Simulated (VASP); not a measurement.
Given:

```xyz
3
Lattice="0.0000 2.5105 2.5105 2.5105 0.0000 2.5105 2.5105 2.5105 0.0000" Properties=species:S:1:pos:R:3 pbc="T T T"
Hf     0.0000     0.0000     0.0000
O      1.2552     1.2552     1.2552
O      3.7657     3.7657     3.7657
```

The numbers are results of PBEsol GGA, VASP's PBE PAW potentials (set 64) (plane waves; VASP 6.6.1), not measurements. Numerical set-up: 600 eV cut-off, 8×8×8 Γ-centred mesh, Gaussian smearing of 0.050 eV, potentials Hf_pv O.

Unless said otherwise, spin-orbit coupling is left out, though it shifts the bands of the heavy elements here.

Each row applies one change to this cell, which was relaxed at other settings and keeps the small stress of the first row; at a fixed cut-off the stress holds a Pulay part, so it need not integrate to ΔE exactly. Stress is in GPa, positive when the cell is compressed; gaps are those on the k-mesh, and 0.00 means metallic.

```csv
change,ΔE (meV/atom),σxx,σyy,σzz,"largest shear component, with its sign (GPa)",largest force (eV/Å),gap (eV)
none,0.0,-0.34,-0.34,-0.34,0.00,0.000,3.75
shear strain γ_xz = +2.0 % with the ions relaxed,0.9,-0.28,-0.29,-0.28,-1.47,0.002,3.75
atom 3 (O) moved by -0.075 Å along y,?,?,?,?,?,?,?
biaxial strain of +3.0 % in the xy plane,38.6,-18.84,-18.84,-5.60,0.00,0.000,3.34
atom 1 (Hf) moved by -0.025 Å along z,0.6,-0.26,-0.26,-0.27,0.00,0.153,3.75
uniaxial strain of +3.0 % along y,?,?,?,?,?,?,?
shear strain γ_xz = +1.5 % with the ions relaxed,0.5,-0.31,-0.31,-0.31,-1.10,0.002,3.75
biaxial strain of +3.0 % in the xz plane,38.6,-18.84,-5.60,-18.84,0.00,0.000,3.34
atom 2 (O) moved by 0.100 Å along y,19.7,0.26,1.23,0.26,-4.13,1.184,3.72
```

### Question
Fill in the missing entries.

### Answer

- atom 3 (O) moved by -0.075 Å along y, ΔE (meV/atom): 11.0
- atom 3 (O) moved by -0.075 Å along y, σxx: 0.00
- atom 3 (O) moved by -0.075 Å along y, σyy: 0.55
- atom 3 (O) moved by -0.075 Å along y, σzz: 0.00
- atom 3 (O) moved by -0.075 Å along y, largest shear component, with its sign (GPa): -3.09
- atom 3 (O) moved by -0.075 Å along y, largest force (eV/Å): 0.885
- atom 3 (O) moved by -0.075 Å along y, gap (eV): 3.73
- uniaxial strain of +3.0 % along y, ΔE (meV/atom): 16.7
- uniaxial strain of +3.0 % along y, σxx: -3.20
- uniaxial strain of +3.0 % along y, σyy: -17.07
- uniaxial strain of +3.0 % along y, σzz: -3.20
- uniaxial strain of +3.0 % along y, largest shear component, with its sign (GPa): 0.00
- uniaxial strain of +3.0 % along y, largest force (eV/Å): 0.000
- uniaxial strain of +3.0 % along y, gap (eV): 3.45

Failed runs are left out, and for metals the shear rows, which the mesh's noise covers.

The compound is HfO2 in the fluorite structure, the high-temperature cubic form, which is unstable at 0 K; the monoclinic form is the stable one.
